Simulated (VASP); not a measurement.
# LaP in VASP 6.6.1, single-point calculation

INCAR

```
ENCUT = 520
NELM = 120
ISIF = 2
ADDGRID = .TRUE.
PREC = Accurate
EDIFF = 1E-7
LCHARG = .FALSE.
NBANDS = 15
ISYM = -1
SIGMA = 0.02
LREAL = .FALSE.
LWAVE = .FALSE.
LASPH = .TRUE.
METAGGA = MBJ
ISMEAR = -1
NSW = 0
IBRION = -1
```

KPOINTS

```
KPOINTS created by Atomic Simulation Environment
0
Gamma
4 4 4
0 0 0
```

POSCAR

```
La P
 1.0000000000000000
     0.0000000000000000    3.0374441022999998    3.0374441022999998
     3.0678185434000000    0.0000000000000000    3.0374441022999998
     3.0678185434000000    3.0374441022999998    0.0000000000000000
 La  P
   1   1
Cartesian
  0.0000000000000000  0.0000000000000000  0.0000000000000000
  3.0678185434000000  3.0374441022999998  3.0374441022999998
```

The recommended PBE PAW datasets give the neutral cell 16 valence electrons.

Command

```
mpirun -np 1 vasp_std
```

Question: How does this run end, and what does it give?

Answer: VASP stopped with an error.

OSZICAR

```
N       E                     dE             d eps       ncg     rms          rms(c)
DAV:   1     0.545693937578E+03    0.54569E+03   -0.59784E+03  1928   0.147E+03
DAV:   2     0.438033460186E+03   -0.10766E+03   -0.93812E+02  2663   0.179E+02
DAV:   3     0.426312955810E+03   -0.11721E+02   -0.11103E+02  2356   0.796E+01
DAV:   4     0.425353454126E+03   -0.95950E+00   -0.93375E+00  3303   0.193E+01
DAV:   5     0.425342158175E+03   -0.11296E-01   -0.11202E-01  2476   0.210E+00    0.321E+01
DAV:   6     0.396032377335E+03   -0.29310E+02   -0.98686E+02  3243   0.342E+02    0.236E+01
DAV:   7     0.426458520401E+03    0.30426E+02   -0.64210E+01  2944   0.970E+01    0.147E+01
DAV:   8     0.427204087266E+03    0.74557E+00   -0.18944E+01  3548   0.422E+01    0.112E+01
DAV:   9     0.428077006308E+03    0.87292E+00   -0.20085E+00  3475   0.104E+01    0.896E+00
DAV:  10     0.429191555320E+03    0.11145E+01   -0.35346E-01  3461   0.457E+00    0.788E+00
...
DAV:  61    -0.475933909350E+03    0.25766E+04   -0.97984E+03  2911   0.164E+03    0.316E+02
DAV:  62     0.195373229605E+03    0.67131E+03   -0.13755E+04  1948   0.389E+03    0.114E+02
DAV:  63     0.744339560107E+02   -0.12094E+03   -0.38141E+03  2794   0.841E+02    0.149E+02
DAV:  64    -0.744452852179E+03   -0.81889E+03   -0.15641E+04  2944   0.222E+03    0.231E+02
DAV:  65     0.340649948192E+03    0.10851E+04   -0.29519E+03  2557   0.854E+02    0.547E+01
DAV:  66     0.390579119849E+03    0.49929E+02   -0.62867E+02  3299   0.287E+02    0.448E+01
DAV:  67     0.406639570299E+03    0.16060E+02   -0.91848E+02  2066   0.601E+02    0.432E+01
DAV:  68     0.425778518980E+03    0.19139E+02   -0.23906E+02  2894   0.177E+02    0.215E+01
DAV:  69     0.414861776740E+03   -0.10917E+02   -0.21574E+02  3679   0.130E+02    0.140E+02
DAV:  70    -0.532115656700E+04   -0.57360E+04   -0.53747E+04  3136   0.226E+03    0.395E+02
```

Standard output (part)

```
POSCAR found type information on POSCAR LaP
 POSCAR found :  2 types and       2 ions
 LDA part: xc-table for (None), standard interpolation
 POSCAR, INCAR and KPOINTS ok, starting setup
 WAVECAR not read
 entering main loop
|     EEEEEEE  RRRRRR   RRRRRR   OOOOOOO  RRRRRR      ###     ###     ###     |
|     E        R     R  R     R  O     O  R     R     ###     ###     ###     |
|     E        R     R  R     R  O     O  R     R     ###     ###     ###     |
|     EEEEE    RRRRRR   RRRRRR   O     O  RRRRRR       #       #       #      |
|     E        R    R   R    R   O     O  R    R      ###     ###     ###     |
|     EEEEEEE  R     R  R     R  OOOOOOO  R     R     ###     ###     ###     |
|     EDDAV: Call to ZHEGV failed. Returncode = 7 1 8                         |
|       ---->  I REFUSE TO CONTINUE WITH THIS SICK JOB ... BYE!!! <----       |
```

Timing: the VASP run behind this (2 atoms in its input) lasted 6 min of wall time on one MPI rank of Intel Xeon Platinum 8488C. The host was shared with other jobs, which can slow a run.
